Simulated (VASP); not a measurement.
Method: PBEsol GGA with spin-orbit coupling, VASP's PBE PAW potentials (set 64) (plane waves; VASP).

VASP input:

**POSCAR**
```
Lu3TlC
1
    4.7460700000     0.0000000000     0.0000000000
    0.0000000000     4.7460700000     0.0000000000
    0.0000000000     0.0000000000     4.7460700000
Lu Tl C
3 1 1
Direct
  0.5000000000   0.0000000000   0.5000000000
  0.0000000000   0.5000000000   0.5000000000
  0.5000000000   0.5000000000   0.0000000000
  0.0000000000   0.0000000000   0.0000000000
  0.5000000000   0.5000000000   0.5000000000
```

File KPOINTS:
```
Regular mesh
0
G
  5 5 5
0 0 0
```

**INCAR**
```
SYSTEM = Lu3TlC
PREC = Accurate
ENCUT = 400
EDIFF = 1E-6
NELM = 100
ALGO = Normal
LREAL = .FALSE.
LASPH = .TRUE.
ISMEAR = 0
SIGMA = 0.136
GGA = PS
LMAXMIX = 6
LWAVE = .FALSE.
LCHARG = .FALSE.
ISIF = 2
LSORBIT = .TRUE.
LNONCOLLINEAR = .TRUE.
MAGMOM = 0.0 0.0 0.0 0.0 0.0 0.0 0.0 0.0 0.0 0.0 0.0 0.0 0.0 0.0 0.0
GGA_COMPAT = .FALSE.
LORBIT = 11
```

POTCAR, in this order: Lu_3 Tl_d C (PBE.64 set). Program: vasp_ncl.

**Question.** What will the output report for the number of irreducible k-points (NKPTS), largest plane-wave count, number of space-group operations, FFT grid (NGX, NGY, NGZ)?

**Answer.** 
```json
{
 "number of irreducible k-points (NKPTS)": "10",
 "largest_plane_wave_count": "3902",
 "number_of_space_group_operations": "48",
 "FFT grid (NGX, NGY, NGZ)": "32 × 32 × 32"
}
```

The structure comes from a computed database's Lu3TlC entry (Pm-3m); how it stands against other phases isn't given here. The cell was not relaxed at this level. The run is one of a series of settings (GGA_COMPAT = .FALSE., LNONCOLLINEAR = .TRUE., LSORBIT = .TRUE., MAGMOM = 0.0 0.0 0.0 0.0 0.0 0.0 0.0 0.0 0.0 0.0 0.0 0.0 0.0 0.0 0.0, program vasp_ncl against the base run), some of them coarse on purpose.
